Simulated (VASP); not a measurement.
# Mg2TeS (I-42d) in VASP: band structure with PBE

Aim: the band structure of Mg2TeS with PBE.

Program: VASP 6.6.1. These are calculated values, not measurements. Logs are shortened: lines on timing, memory, paths and dates and some standing lists are left out, and cuts for length are marked.

### 1 The structure

Symmetry: I-42d, No. 122, tetragonal system. Conventional cell: a = 6.109 Å, b = 6.109 Å, c = 12.069 Å, α = 90.00°, β = 90.00°, γ = 90.00°. Around Mg (site symmetry 2) lie 2 S at 2.49 Å and 2 Te at 2.80 Å. Te (site symmetry -4) is surrounded by 4 Mg at 2.80 Å. S (site symmetry -4) has 4 Mg at 2.49 Å as nearest neighbours.

The cell was built by a generator and needn't be a form met in nature.

### 2 Band structure, PBE

File POSCAR:

```
Mg2TeS
1.0
   -3.0542500000      3.0542500000      6.0345400000
    3.0542500000     -3.0542500000      6.0345400000
    3.0542500000      3.0542500000     -6.0345400000
Mg Te S
4 2 2
Direct
    0.8750000000      0.4188250000      0.0438250000
    0.3750000000      0.8311750000      0.9561750000
    0.5811750000      0.6250000000      0.4561750000
    0.1688250000      0.1250000000      0.5438250000
    0.7500000000      0.2500000000      0.5000000000
    0.0000000000      0.0000000000      0.0000000000
    0.2500000000      0.7500000000      0.5000000000
    0.5000000000      0.5000000000      0.0000000000
```

File INCAR.step1:

```
SYSTEM = Mg2TeS
PREC = Accurate
ENCUT = 520
EDIFF = 1E-6
ISMEAR = 0
SIGMA = 0.03
LREAL = .FALSE.
LASPH = .TRUE.
NELM = 80
ALGO = Normal
ISIF = 2
LWAVE = .FALSE.
LCHARG = .TRUE.
GGA = PE
NBANDS = 26
```

File KPOINTS.step1:

```
Automatic mesh
0
G
  6 6 6
  0 0 0
```

File INCAR.step2:

```
SYSTEM = Mg2TeS
PREC = Accurate
ENCUT = 520
EDIFF = 1E-6
ISMEAR = 0
SIGMA = 0.05
LREAL = .FALSE.
LASPH = .TRUE.
NELM = 80
ALGO = Normal
ISIF = 2
LWAVE = .FALSE.
LCHARG = .FALSE.
GGA = PE
NBANDS = 26
ICHARG = 11
```

File KPOINTS.step2:

```
path GXYSGZS1NPY1Z,XP
15
line-mode
reciprocal
 0.0000000000  0.0000000000  0.0000000000  G
 0.5000000000 -0.5000000000  0.0000000000  X

 0.5000000000 -0.5000000000  0.0000000000  X
 0.5000000000 -0.5000000000  0.1280828046  Y

 0.5000000000 -0.5000000000  0.1280828046  Y
 0.3140414023 -0.3140414023  0.3140414023  S

 0.3140414023 -0.3140414023  0.3140414023  S
 0.0000000000  0.0000000000  0.0000000000  G

 0.0000000000  0.0000000000  0.0000000000  G
 0.5000000000  0.5000000000 -0.5000000000  Z

 0.5000000000  0.5000000000 -0.5000000000  Z
 0.6859585977  0.3140414023 -0.3140414023  S1

 0.6859585977  0.3140414023 -0.3140414023  S1
 0.5000000000  0.0000000000  0.0000000000  N

 0.5000000000  0.0000000000  0.0000000000  N
 0.7500000000 -0.2500000000 -0.2500000000  P

 0.7500000000 -0.2500000000 -0.2500000000  P
 0.8719171954  0.1280828046 -0.5000000000  Y1

 0.8719171954  0.1280828046 -0.5000000000  Y1
 0.5000000000  0.5000000000 -0.5000000000  Z

 0.5000000000 -0.5000000000  0.0000000000  X
 0.7500000000 -0.2500000000 -0.2500000000  P
```

Potentials or basis: VASP PAW PBE potentials, release 64 (Mg, Te, S).

The run is started by

```
cat potpaw_PBE.64/Mg/POTCAR potpaw_PBE.64/Te/POTCAR potpaw_PBE.64/S/POTCAR > POTCAR
cp INCAR.step1 INCAR
cp KPOINTS.step1 KPOINTS
mpirun -np 1 vasp_std > vasp.out
cp INCAR.step2 INCAR
cp KPOINTS.step2 KPOINTS
mpirun -np 1 vasp_std > vasp.out
```

OUTCAR:

```text
SYSTEM = Mg2TeS
   PREC = Accurate
   ENCUT = 520
   EDIFF = 1E-6
   ISMEAR = 0
   LREAL = .FALSE.
   LASPH = .TRUE.
   NELM = 80
   ISIF = 2
   GGA = PE
   ICHARG = 11

 ion  position               nearest neighbor table
   1  0.875  0.419  0.044-   7 2.49   8 2.49   6 2.80   5 2.80
   2  0.375  0.831  0.956-   7 2.49   8 2.49   5 2.80   6 2.80
   3  0.581  0.625  0.456-   7 2.49   8 2.49   6 2.80   5 2.80
   4  0.169  0.125  0.544-   8 2.49   7 2.49   5 2.80   6 2.80
   5  0.750  0.250  0.500-   1 2.80   4 2.80   3 2.80   2 2.80
   6  0.000  0.000  0.000-   4 2.80   1 2.80   2 2.80   3 2.80
   7  0.250  0.750  0.500-   1 2.49   2 2.49   3 2.49   4 2.49
   8  0.500  0.500  0.000-   2 2.49   3 2.49   4 2.49   1 2.49

  LATTYP: Found a body centered tetragonal cell.
 ALAT       =     6.1085000000
 C/A-ratio  =     1.9757845625

  Lattice vectors:

 A1 = (  -3.0542500000,   3.0542500000,   6.0345400000)
 A2 = (   3.0542500000,  -3.0542500000,   6.0345400000)
 A3 = (   3.0542500000,   3.0542500000,  -6.0345400000)

Analysis of symmetry for initial positions (statically):
=====================================================================
 Subroutine PRICEL returns:
 Original cell was already a primitive cell.

 Routine SETGRP: Setting up the symmetry group for a
 body centered tetragonal supercell.

 Subroutine GETGRP returns: Found  8 space group operations
 (whereof  4 operations were pure point group operations)
 out of a pool of 16 trial point group operations.

The static configuration has the point symmetry S_4 .
 The point group associated with its full space group is D_2d.

Analysis of symmetry for dynamics (positions and initial velocities):
=====================================================================
 Subroutine PRICEL returns:
 Original cell was already a primitive cell.

 Routine SETGRP: Setting up the symmetry group for a
 body centered tetragonal supercell.

 Subroutine GETGRP returns: Found  8 space group operations
 (whereof  4 operations were pure point group operations)
 out of a pool of 16 trial point group operations.

The dynamic configuration has the point symmetry S_4 .
 The point group associated with its full space group is D_2d.

 Subroutine INISYM returns: Found  8 space group operations
 (whereof  4 operations are pure point group operations),
[... 101 lines left out ...]
   ENCUT  =  520.0 eV  38.22 Ry    6.18 a.u.  13.80 13.80 13.80*2*pi/ulx,y,z
   NELM   =     80;   NELMIN=  2; NELMDL=  0     # of ELM steps
   EDIFF  = 0.1E-05   stopping-criterion for ELM
   LREAL  =      F    real-space projection
   EDIFFG = 0.1E-04   stopping-criterion for IOM
   NSW    =      0    number of steps for IOM
   IBRION =     -1    ionic relax: 0-MD 1-quasi-New 2-CG
   NFREE  =      0    steps in history (QN), initial steepest desc. (CG)
   ISIF   =      2    stress and relaxation
   ISYM   =      2    0-nonsym 1-usesym 2-fastsym
   POTIM  = 0.5000    time-step for ionic-motion
   TEBEG  =    0.0;   TEEND  =   0.0 temperature during run
   PSTRESS=    0.0 pullay stress
   NELECT =      32.0000    total number of electrons
   NUPDOWN=      -1.0000    fix difference up-down
   EMIN   =  10.00;   EMAX   =-10.00  energy-range for DOS
   EFERMI =   0.00;   METHOD = LEGACY
   ISMEAR =     0;   SIGMA  =   0.05  broadening in eV -4-tet -1-fermi 0-gaus
   EFERMI_NEDOS =   21; number of points for ismear=-14 and -15
   IALGO  =     38    algorithm
   IMIX   =      4    mixing-type and parameters
     AMIX     =   0.40;   BMIX     =  1.00
     AMIX_MAG =   1.60;   BMIX_MAG =  1.00
  volume/ion in A,a.u.               =      28.15       189.94
  Fermi-wavevector in a.u.,A,eV,Ry     =   0.854320  1.614430  9.930376  0.729862
  Thomas-Fermi vector in A             =   1.970898
   LORBIT       =      0    0 simple, 1 ext, 2 COOP (PROOUT), +10 PAW based schemes
   GGA     = PE    functional components
   LHFCALC =     F    Hartree Fock is set to
   AEXX    =    0.0000 exact exchange contribution
   IVDW    =     0    specifies the selected vdW correction
   LEPSILON=     F    determine dielectric tensor
   LRPA    =     F    only Hartree local field effects (RPA)
 non-spin polarized calculation
 Gauss-broadening in eV      SIGMA  =   0.05
  energy-cutoff  :      520.00
  volume of cell :      225.17
 maximum number of plane-waves:      6110
 NGX is ok and might be reduce to    56

 number of electron      32.0000000 magnetization

 Free energy of the ion-electron system (eV)
  ---------------------------------------------------
  ext. energy  EPLUGINS =         0.00000000
  ---------------------------------------------------
  free energy    TOTEN  =       -29.18042383 eV

  energy without entropy =      -29.18042383  energy(sigma->0) =      -29.18042383

 E-fermi :   2.1253     XC(G=0):  -8.1033

 val. band max:        1.8762624449   @ k =   0.0000   0.0000   0.0000
 cond. band min:       4.2600669754   @ k =   0.0000   0.0000   0.0000
 fundamental gap:      2.3838045305
 Fermi energy:         2.1253178076

 k-point     1 :       0.0000    0.0000    0.0000
  band No.  band energies     occupation
      1      -9.8215      2.00000
      2      -9.4596      2.00000
      3      -7.7353      2.00000
      4      -7.2036      2.00000
      5      -1.5106      2.00000
      6      -1.0383      2.00000
[... 685 lines left out ...]
     25       8.0695      0.00000
     26       8.1102      0.00000

 [... further k-points ...]
[... 5 lines left out ...]
  --------------------------------------------------------------------------------------
  -------------------------------------------------------------------------------------
  Total        1.6895047      1.6895047      1.3476744      0.0000000      0.0000000     -0.0000000
  in kB       12.0214443     12.0214443      9.5891970      0.0000000      0.0000000     -0.0000000
  external PRESSURE =      11.2106952 kB  Pullay stress =       0.0000000 kB

 VOLUME and BASIS-vectors are now :
 -----------------------------------------------------------------------------
  energy-cutoff  :      520.00
  volume of cell :      225.17
      direct lattice vectors                 reciprocal lattice vectors
    -3.054250000  3.054250000  6.034540000     0.000000000  0.163706311  0.082856357
     3.054250000 -3.054250000  6.034540000     0.163706311  0.000000000  0.082856357
     3.054250000  3.054250000 -6.034540000     0.163706311  0.163706311  0.000000000

 POSITION                                       TOTAL-FORCE (eV/Angst)
 -----------------------------------------------------------------------------------
     -1.25942      1.52713      7.54317        -0.002889     -0.000000      0.000000
      4.31367      1.52713      1.50863         0.002889     -0.000000      0.000000
      1.52712      1.25942      4.52590        -0.000000      0.002889      0.000000
      1.52713      1.79483     -1.50863         0.000000     -0.002889      0.000000
     -0.00000      3.05425      3.01727         0.000000     -0.000000      0.000000
      0.00000      0.00000      0.00000         0.000000     -0.000000      0.000000
      3.05425     -0.00000      3.01727        -0.000000     -0.000000     -0.000000
      0.00000      0.00000      6.03454        -0.000000     -0.000000     -0.000000
 -----------------------------------------------------------------------------------
    total drift:                               -0.000001     -0.000001     -0.000001

  FREE ENERGIE OF THE ION-ELECTRON SYSTEM (eV)
  ---------------------------------------------------
  free  energy   TOTEN  =       -29.1804238278 eV

  energy  without entropy=      -29.1804238278  energy(sigma->0) =      -29.18042383
```

Run time: 18 min. Hardware: 1 thread of Intel Xeon Platinum 8488C (Sapphire Rapids), shared host; peak memory 1.1 GiB.

Results:

* Band gap on the k mesh: 2.38 eV, direct
* Band gap along the path: 2.38 eV, direct

Levels at the corners of the path, in eV from the valence-band top:
| point | band 14 | band 15 | band 16 | band 17 | band 18 | band 19 |
| --- | --- | --- | --- | --- | --- | --- |
| Γ | -0.28 | -0.28 | 0.00 | 2.38 | 2.90 | 3.97 |
| X | -0.69 | -0.14 | -0.14 | 3.55 | 3.55 | 4.87 |
| X | -0.69 | -0.14 | -0.14 | 3.55 | 3.55 | 4.87 |
| Y | -0.71 | -0.27 | -0.27 | 3.73 | 3.73 | 4.89 |
| Y | -0.71 | -0.27 | -0.27 | 3.73 | 3.73 | 4.89 |
| S | -0.74 | -0.52 | -0.21 | 3.66 | 4.04 | 4.55 |
| S | -0.74 | -0.52 | -0.21 | 3.66 | 4.04 | 4.55 |
| Γ | -0.28 | -0.28 | 0.00 | 2.38 | 2.90 | 3.97 |
| Γ | -0.28 | -0.28 | 0.00 | 2.38 | 2.90 | 3.97 |
| Z | -0.97 | -0.53 | -0.53 | 2.89 | 2.89 | 4.14 |
| Z | -0.97 | -0.53 | -0.53 | 2.89 | 2.89 | 4.14 |
| S1 | -0.74 | -0.52 | -0.21 | 3.66 | 4.04 | 4.55 |
| S1 | -0.74 | -0.52 | -0.21 | 3.66 | 4.04 | 4.55 |
| N | -0.78 | -0.69 | -0.08 | 4.22 | 4.27 | 4.82 |
| N | -0.78 | -0.69 | -0.08 | 4.22 | 4.27 | 4.82 |
| P | -0.62 | -0.35 | -0.35 | 3.91 | 3.91 | 4.57 |
| P | -0.62 | -0.35 | -0.35 | 3.91 | 3.91 | 4.57 |
| Y1 | -0.71 | -0.27 | -0.27 | 3.73 | 3.73 | 4.89 |
| Y1 | -0.71 | -0.27 | -0.27 | 3.73 | 3.73 | 4.89 |
| Z | -0.97 | -0.53 | -0.53 | 2.89 | 2.89 | 4.14 |
| X | -0.69 | -0.14 | -0.14 | 3.55 | 3.55 | 4.87 |
| P | -0.62 | -0.35 | -0.35 | 3.91 | 3.91 | 4.57 |

Caveat: the log is that of the step along the path at fixed density, whose energy, stress, charges and moments have no meaning; spin-orbit coupling is left out, which moves the levels of the heavy elements. Expect the measured gap to be larger: semilocal functionals such as PBE lack the derivative discontinuity.
